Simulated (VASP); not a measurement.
# Harmonic vibrations of a molecule: molecules with oxygen

PBE, harmonic vibrations, VASP 6.6.1. k mesh: 1 × 1 × 1; ENCUT (eV): 400.

| System | SMILES | Zero-point energy (eV) | Vibrational entropy at 298 K (meV/K) |
|---|---|---|---|
| GeSiH₃ClO | Cl[SiH]1[O][GeH2]1 | 0.786 | 0.474 |
| GaH₂BrO | [OH][GaH][Br] | 0.564 | 0.312 |
| CdHBrO | [OH][Cd][Br] | 0.345 | 0.400 |
| BHBr₂O | OB(Br)Br | 0.536 | 0.290 |
| BCH₄BrO | CB(O)Br | 1.495 | 0.418 |
| AlHBrClO | [OH][Al]([Cl])[Br] | 0.438 | 0.475 |
| SiH₂BrClO | O[SiH](Cl)Br | 0.687 | 0.469 |
| CSbHSeO | O=[C]1[Se][SbH]1 | 0.400 | 0.335 |
| HfHICl₂O | [OH][Hf]([Cl])([Cl])[I] | 0.403 | 1.121 |

## Input for BCH₄BrO

INCAR.step1:
```
PREC = Accurate ; ENCUT = 400
EDIFF = 1E-8 ; ISMEAR = 0
SIGMA = 0.01 ; ISYM = 0
LREAL = F ; LASPH = T
NELM = 100 ; ALGO = Normal
LWAVE = F ; LCHARG = F
IBRION = 2 ; NSW = 60
ISIF = 2 ; EDIFFG = -0.002
POTIM = 0.5
```

INCAR.step2, as INCAR.step1 but for:
```
- IBRION = 2
- NSW = 60
- ISIF = 2
- EDIFFG = -0.002
- POTIM = 0.5
+ IBRION = 5
+ NFREE = 2
+ POTIM = 0.015
+ NSW = 1
```

KPOINTS:
```
k-points
0
Gamma
  1 1 1
```

POSCAR.step1:
```
BH4CBrO
1.0
   11.0000000000      0.0000000000      0.0000000000
    0.0000000000     13.0000000000      0.0000000000
    0.0000000000      0.0000000000     12.0000000000
C B O Br H
1 1 1 1 4
Direct
    0.5078954500      0.6043153800      0.5296833300
    0.5275409100      0.4860153800      0.5255500000
    0.5851500000      0.4349461500      0.6074250000
    0.4675772700      0.4070384600      0.3982416700
    0.5456954500      0.6380538500      0.6053916700
    0.5498500000      0.6411692300      0.4573333300
    0.4109954500      0.6226923100      0.5251916700
    0.5913681800      0.3620615400      0.5948000000
```

Commands (each step's output is kept before the next begins):
```
cat potpaw_PBE.64/C/POTCAR potpaw_PBE.64/B/POTCAR potpaw_PBE.64/O/POTCAR potpaw_PBE.64/Br/POTCAR potpaw_PBE.64/H/POTCAR > POTCAR
cp INCAR.step1 INCAR
cp POSCAR.step1 POSCAR
mpirun -np 4 vasp_gam > vasp.out
cp CONTCAR POSCAR
cp INCAR.step2 INCAR
mpirun -np 4 vasp_gam > vasp.out
```

Run times: 9 timed runs behind this (inputs of 4 to 8 atoms) took 13 to 47 min of wall time each (median 24 min), on 4 to 8 MPI ranks of various AMD EPYC and Intel Xeon processors. The hosts were shared with other jobs, which can slow a run.
